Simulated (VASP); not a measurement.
Calculation: PBE GGA, VASP's PBE PAW potentials (set 64) (plane waves; VASP).

Input for VASP

File POSCAR:
```
KCl
1
   -0.0000000000     2.6850232146     2.6850232146
    2.6850232146     0.0000000000     2.6850232146
    2.6850232146     2.6850232146    -0.0000000000
K Cl
1 1
Direct
  1.0000000000   1.0000000000   1.0000000000
  0.5000000000   0.5000000000   0.5000000000
```

KPOINTS:
```
Automatic mesh
0
Gamma
9 9 9
0 0 0
```

### INCAR
```
ALGO = Normal
EDIFF = 1E-6
EDIFFG = -0.02
ENCUT = 500
GGA = PE
IBRION = 2
ISIF = 3
ISMEAR = 0
LASPH = T
LCHARG = F
LREAL = F
LWAVE = F
NELM = 100
NSW = 40
PREC = Accurate
PSTRESS = 300
SIGMA = 0.05
SYSTEM = KCl
```

POTCAR, in this order: K_sv Cl (PBE.64 set). Program: vasp_std.

Output

### OUTCAR
```
 ion  position               nearest neighbor table
   1  0.000  0.000  0.000-   2 2.69   2 2.69   2 2.69   2 2.69   2 2.69   2 2.69
   2  0.500  0.500  0.500-   1 2.69   1 2.69   1 2.69   1 2.69   1 2.69   1 2.69
  LATTYP: Found a face centered cubic cell.
 ALAT       =     5.3700464292
 Subroutine PRICEL returns:
 Original cell was already a primitive cell.
 Subroutine GETGRP returns: Found 48 space group operations
The static configuration has the point symmetry O_h .
The dynamic configuration has the point symmetry O_h .
 Subroutine INISYM returns: Found 48 space group operations
 Subroutine IBZKPT returns following result:
 Found     35 irreducible k-points:

 Following reciprocal coordinates:
            Coordinates               Weight
  0.000000  0.000000  0.000000      1.000000
  0.111111  0.000000  0.000000      8.000000
  0.222222  0.000000  0.000000      8.000000
  0.333333  0.000000  0.000000      8.000000
  0.444444  0.000000  0.000000      8.000000
  0.111111  0.111111  0.000000      6.000000
  0.222222  0.111111  0.000000     24.000000
  0.333333  0.111111  0.000000     24.000000
  0.444444  0.111111  0.000000     24.000000
 -0.444444  0.111111  0.000000     24.000000
 -0.333333  0.111111  0.000000     24.000000
 -0.222222  0.111111  0.000000     24.000000
 -0.111111  0.111111  0.000000     12.000000
  0.222222  0.222222  0.000000      6.000000
  0.333333  0.222222  0.000000     24.000000
  0.444444  0.222222  0.000000     24.000000
 -0.444444  0.222222  0.000000     24.000000
 -0.333333  0.222222  0.000000     24.000000
 -0.222222  0.222222  0.000000     12.000000
  0.333333  0.333333  0.000000      6.000000
  0.444444  0.333333  0.000000     24.000000
 -0.444444  0.333333  0.000000     24.000000
 -0.333333  0.333333  0.000000     12.000000
  0.444444  0.444444  0.000000      6.000000
 -0.444444  0.444444  0.000000     12.000000
  0.333333  0.222222  0.111111     24.000000
  0.444444  0.222222  0.111111     48.000000
 -0.444444  0.222222  0.111111     48.000000
  0.444444  0.333333  0.111111     24.000000
 -0.444444  0.333333  0.111111     48.000000
 -0.333333  0.333333  0.111111     48.000000
 -0.222222  0.333333  0.111111     24.000000
 -0.444444  0.444444  0.111111     24.000000
 -0.333333  0.444444  0.111111     24.000000
 -0.333333  0.444444  0.222222     24.000000
   k-points           NKPTS =     35   k-points in BZ     NKDIM =     35   number of bands    NBANDS=     12
   number of dos      NEDOS =    301   number of ions     NIONS =      2
   total plane-waves  NPLWV =  21952
   dimension x,y,z NGX =    28 NGY =   28 NGZ =   28
   dimension x,y,z NGXF=    56 NGYF=   56 NGZF=   56
   ions per type =               1   1
   PREC   = accura    normal or accurate (medium, high low for compatibility)
   ISTART =      0    job   : 0-new  1-cont  2-samecut
   ICHARG =      2    charge: 1-file 2-atom 10-const
   ISPIN  =      1    spin polarized calculation?
   LNONCOLLINEAR =      F non collinear calculations
   LSORBIT =      F    spin-orbit coupling
   INIWAV =      1    electr: 0-lowe 1-rand  2-diag
   ENCUT  =  500.0 eV  36.75 Ry    6.06 a.u.   6.92  6.92  6.92*2*pi/ulx,y,z
   NELM   =    100;   NELMIN=  2; NELMDL= -5     # of ELM steps
   EDIFF  = 0.1E-05   stopping-criterion for ELM
   LREAL  =      F    real-space projection
   NLSPLINE    = F    spline interpolate recip. space projectors
   LMAXMIX     =    2 max onsite mixed and CHGCAR
   VOSKOWN=      0    Vosko Wilk Nusair interpolation
   EDIFFG = -.2E-01   stopping-criterion for IOM
   NSW    =     40    number of steps for IOM
   NBLOCK =      1;   KBLOCK =     40    inner block; outer block
   IBRION =      2    ionic relax: 0-MD 1-quasi-New 2-CG
...
```

OSZICAR:
```
       N       E                     dE             d eps       ncg     rms          rms(c)
DAV:   1     0.109650668295E+03    0.10965E+03   -0.78350E+03   840   0.125E+03
DAV:   2    -0.360264323793E+00   -0.11001E+03   -0.10204E+03  1048   0.299E+02
DAV:   3    -0.540602238252E+01   -0.50458E+01   -0.50210E+01  1096   0.593E+01
DAV:   4    -0.558303103927E+01   -0.17701E+00   -0.17684E+00  1368   0.106E+01
DAV:   5    -0.558596604922E+01   -0.29350E-02   -0.29349E-02  1088   0.120E+00    0.951E+00
DAV:   6    -0.531966075972E+01    0.26631E+00   -0.50121E-01  1008   0.513E+00    0.698E+00
DAV:   7    -0.530778862212E+01    0.11872E-01   -0.20929E-01  1072   0.324E+00    0.284E+00
DAV:   8    -0.531244749976E+01   -0.46589E-02   -0.30565E-02  1092   0.173E+00    0.371E-01
DAV:   9    -0.531250593691E+01   -0.58437E-04   -0.11112E-03  1140   0.292E-01    0.139E-01
DAV:  10    -0.531283802416E+01   -0.33209E-03   -0.62702E-04   976   0.224E-01    0.851E-02
DAV:  11    -0.531283105799E+01    0.69662E-05   -0.58772E-05  1096   0.804E-02    0.106E-02
DAV:  12    -0.531283327498E+01   -0.22170E-05   -0.55501E-06  1052   0.233E-02    0.422E-03
DAV:  13    -0.531283386930E+01   -0.59432E-06   -0.89049E-07   792   0.100E-02
   1 F= 0.19362780E+01 E0= 0.19362780E+01  d E =0.193628E+01
```

OUTCAR:
```
------------------------ aborting loop because EDIFF is reached ----------------------------------------
  FORCE on cell =-STRESS in cart. coord.  units (eV):
  Direction    XX          YY          ZZ          XY          YZ          ZX
  --------------------------------------------------------------------------------------
  Total        7.2324653      7.2324653      7.2324653     -0.0000000      0.0000000      0.0000000
  in kB      299.3110914    299.3110914    299.3110914     -0.0000000      0.0000000      0.0000000
  external PRESSURE =      -0.6889086 kB  Pullay stress =     300.0000000 kB
  volume of cell :       38.71
      direct lattice vectors                 reciprocal lattice vectors
     0.000000000  2.685023215  2.685023215    -0.186218129  0.186218129  0.186218129
     2.685023215  0.000000000  2.685023215     0.186218129 -0.186218129  0.186218129
     2.685023215  2.685023215  0.000000000     0.186218129  0.186218129 -0.186218129
  FREE ENERGIE OF THE ION-ELECTRON SYSTEM (eV)
  ---------------------------------------------------
  free  energy   TOTEN  =        -5.3128338693 eV

  energy  without entropy=       -5.3128338693  energy(sigma->0) =       -5.31283387
  enthalpy is  TOTEN    =         1.9362780154 eV   P V=        7.2491118847

 reached required accuracy - stopping structural energy minimisation
```
(Selected blocks of OUTCAR.)

The compound is KCl in the rock salt structure. It was relaxed first under an external pressure of 30 GPa.
